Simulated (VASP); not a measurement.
All values below come from PBE GGA, VASP's PBE PAW potentials (set 64) (plane waves; VASP 6.6.1).

Input for VASP

### KPOINTS
```
kpoints
0
G
9 9 9
```

File POSCAR:
```
Ge
1
    0.0000000000     2.6900879466     2.6900879466
    2.6900879466     0.0000000000     2.6900879466
    2.6900879466     2.6900879466     0.0000000000
Ge
2
Direct
  0.0000000000   0.0000000000   0.0000000000
  0.2500000000   0.2500000000   0.2500000000
```

INCAR:
```
LREAL = F   ! projection in real space or not
ALGO = Normal   ! blocked Davidson
GGA = PE
ISMEAR = 0
LWAVE = F
PREC = Accurate
SIGMA = 0.05
PSTRESS = 200   ! kbar
LASPH = T
EDIFFG = -0.02   ! ionic stop
LMAXMIX = 4   ! l cut-off of mixed one-centre charges
ENCUT = 500   ! plane-wave cut-off (eV)
EDIFF = 1E-6   ! SCF stop (eV)
NELM = 100
SYSTEM = Ge
LCHARG = F
NSW = 40
ISIF = 3   ! ions, shape and volume
IBRION = 2
```

POTCAR, in this order: Ge_d (PBE.64 set). Program: vasp_std.

What VASP printed:

OSZICAR:
```
       N       E                     dE             d eps       ncg     rms          rms(c)
DAV:   1     0.153823070464E+03    0.15382E+03   -0.14962E+04  1294   0.437E+03
DAV:   2     0.953698871299E+01   -0.14429E+03   -0.14180E+03  1260   0.516E+02
DAV:   3    -0.823846358001E+01   -0.17775E+02   -0.17624E+02  1386   0.139E+02
DAV:   4    -0.872043749987E+01   -0.48197E+00   -0.48146E+00  1484   0.268E+01
DAV:   5    -0.872809306611E+01   -0.76556E-02   -0.76552E-02  1418   0.344E+00    0.394E+00
DAV:   6    -0.863572392945E+01    0.92369E-01   -0.34712E-02  1432   0.136E+00    0.235E+00
DAV:   7    -0.858190372520E+01    0.53820E-01   -0.87193E-02  1414   0.247E+00    0.173E-01
DAV:   8    -0.858349151985E+01   -0.15878E-02   -0.57031E-03  1392   0.814E-01    0.622E-02
DAV:   9    -0.858368641582E+01   -0.19490E-03   -0.30200E-04  1414   0.144E-01    0.143E-02
DAV:  10    -0.858368992299E+01   -0.35072E-05   -0.19609E-05  1630   0.724E-02    0.105E-02
DAV:  11    -0.858369053172E+01   -0.60873E-06   -0.32089E-06  1086   0.187E-02
   1 F= -.37235498E+01 E0= -.37235498E+01  d E =-.372355E+01
       N       E                     dE             d eps       ncg     rms          rms(c)
DAV:   1    -0.857050873990E+01    0.13181E-01   -0.52420E-02  1660   0.505E+00    0.370E-01
DAV:   2    -0.856766665751E+01    0.28421E-02   -0.38601E-03  1640   0.142E+00    0.182E-01
DAV:   3    -0.856677211662E+01    0.89454E-03   -0.14456E-03  1680   0.755E-01    0.460E-02
DAV:   4    -0.856671766694E+01    0.54450E-04   -0.18647E-04  1628   0.299E-01    0.931E-03
DAV:   5    -0.856671442552E+01    0.32414E-05   -0.16726E-05  1374   0.885E-02    0.751E-03
DAV:   6    -0.856671502646E+01   -0.60094E-06   -0.10154E-06   732   0.221E-02
   2 F= -.37236802E+01 E0= -.37236802E+01  d E =-.130412E-03
```

OUTCAR:
```
------------------------ aborting loop because EDIFF is reached ----------------------------------------
  FORCE on cell =-STRESS in cart. coord.  units (eV):
  Direction    XX          YY          ZZ          XY          YZ          ZX
  --------------------------------------------------------------------------------------
  Total        4.8706475      4.8706475      4.8706475      0.0000000      0.0000000     -0.0000000
  in kB      201.1403072    201.1403072    201.1403072      0.0000000      0.0000000     -0.0000000
  external PRESSURE =       1.1403072 kB  Pullay stress =     200.0000000 kB
  volume of cell :       38.80
      direct lattice vectors                 reciprocal lattice vectors
    -0.000000000  2.686928195  2.686928195    -0.186086104  0.186086104  0.186086104
     2.686928195 -0.000000000  2.686928195     0.186086104 -0.186086104  0.186086104
     2.686928195  2.686928195 -0.000000000     0.186086104  0.186086104 -0.186086104
 POSITION                                       TOTAL-FORCE (eV/Angst)
 -----------------------------------------------------------------------------------
      5.37386      2.68693      2.68693        -0.000000     -0.000000     -0.000000
      1.34346      1.34346      1.34346         0.000000      0.000000      0.000000
 -----------------------------------------------------------------------------------
    total drift:                                0.000000      0.000000      0.000000
  FREE ENERGIE OF THE ION-ELECTRON SYSTEM (eV)
  ---------------------------------------------------
  free  energy   TOTEN  =        -8.5667150265 eV

  energy  without entropy=       -8.5667150239  energy(sigma->0) =       -8.56671503
  enthalpy is  TOTEN    =        -3.7236802167 eV   P V=        4.8430348097

 reached required accuracy - stopping structural energy minimisation
```
(Selected blocks of OUTCAR.)

CONTCAR:
```
Ge
   1.00000000000000
    -0.0000000000000000    2.6869281948331278    2.6869281948331278
     2.6869281948331278   -0.0000000000000000    2.6869281948331278
     2.6869281948331278    2.6869281948331278   -0.0000000000000000
  Ge
     2
Direct
     0.0000000000000000    1.0000000000000000    1.0000000000000000
     0.2500000000000000    0.2500000000000000    0.2500000000000000
```

The compound is Ge in the diamond structure. This run relaxes it under an external pressure of 20 GPa, where the stable phase of germanium is no longer diamond but the metallic β-tin structure. Symmetry was kept, so distortions that lower it aren't found.
